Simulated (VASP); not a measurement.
An input for the unnamed code (written as the equivalent of a VASP run, and not itself run):

Unnamed-code input:
```yaml
crystal:
  lattice:
    - [0.0000000, 3.5440632, 3.5440632]
    - [3.5440632, 0.0000000, 3.5440632]
    - [3.5440632, 3.5440632, 0.0000000]
  atoms:
    - { symbol: Ba, position: [0.0000000, 0.0000000, 0.0000000] }
    - { symbol: Te, position: [0.5035270, 0.4964730, 0.5035270] }
kpoints:
  mp_grid: { grid: [6, 6, 6] }
hamiltonian:
  xc: pbe
  pseudopotentials: { kind: paw }
scf:
  occupations: { method: gaussian, width: 0.05 }
  max_iter: 100
output: { forces: true, stress: true, eigenvalues: true }
```

Problem. Write the VASP files for the same calculation (PBE).

Solution. This is not unique; one that fits is 
File KPOINTS:
```
Automatic mesh
0
Gamma
6 6 6
0 0 0
```

INCAR:
```
SYSTEM = BaTe
PREC = Accurate; ENCUT = 480; LREAL = .FALSE.
LASPH = .TRUE.
EDIFF = 1E-7; NELM = 100; ALGO = Normal
LMAXMIX = 4
ISMEAR = 0; SIGMA = 0.05
GGA = PE
ISIF = 2
LWAVE = .FALSE.; LCHARG = .FALSE.
```

File POSCAR:
```
BaTe
1
    0.0000000000     3.5440632088     3.5440632088
    3.5440632088     0.0000000000     3.5440632088
    3.5440632088     3.5440632088     0.0000000000
Ba Te
1 1
Direct
  0.0000000000   0.0000000000   0.0000000000
  0.5035270251   0.4964729749   0.5035270251
```

POTCAR, in this order: Ba_sv Te (PBE.64 set). Program: vasp_std.

Limits of the translation: each code has its own PAW files, so the cut-off isn't converted (ENCUT is set for VASP's; basis.ecutwfc is left out, and the unnamed code then takes the one that its files recommend); the unnamed code stops its SCF on the density residual and VASP on the energy change (EDIFF).

The compound is BaTe in the rock salt structure. This cell was strained or had an atom moved on purpose.
